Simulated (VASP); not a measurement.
A cell of VN (rock salt) near equilibrium:

```yaml
crystal:
  lattice:
    - [0.00000, 2.06004, 2.06004]
    - [2.06004, 0.00000, 2.06004]
    - [2.06004, 2.06004, 0.00000]
  atoms:
    - { symbol: V, position: [0.00000, 0.00000, 0.00000] }
    - { symbol: N, position: [0.50000, 0.50000, 0.50000] }
```

Method: PBE GGA, VASP's PBE PAW potentials (set 64) (plane waves; VASP 6.6.1).

| run | ΔE (meV/atom) | σxx | σyy | σzz | largest shear component, with its sign (GPa) |
|---|---|---|---|---|---|
| as it is | 0.0 | -0.17 | -0.17 | -0.17 | 0.00 |
| after one change | 32.6 | 7.00 | 7.00 | 31.58 | 0.00 |
Stress is in GPa, positive when the cell is compressed.

Question: Name the change that produced these shifts.
A) isotropic strain of -1.0 %
B) uniaxial strain of -4.0 % along z
C) biaxial strain of +4.0 % in the xy plane
D) isotropic strain of -1.5 %

Answer: B, uniaxial strain of -4.0 % along z

The compound is VN in the rock salt structure, which distorts at low temperature. The run is not spin-polarised, so no magnetic state was tried. VASP warned that the highest band is occupied, so more bands are needed.
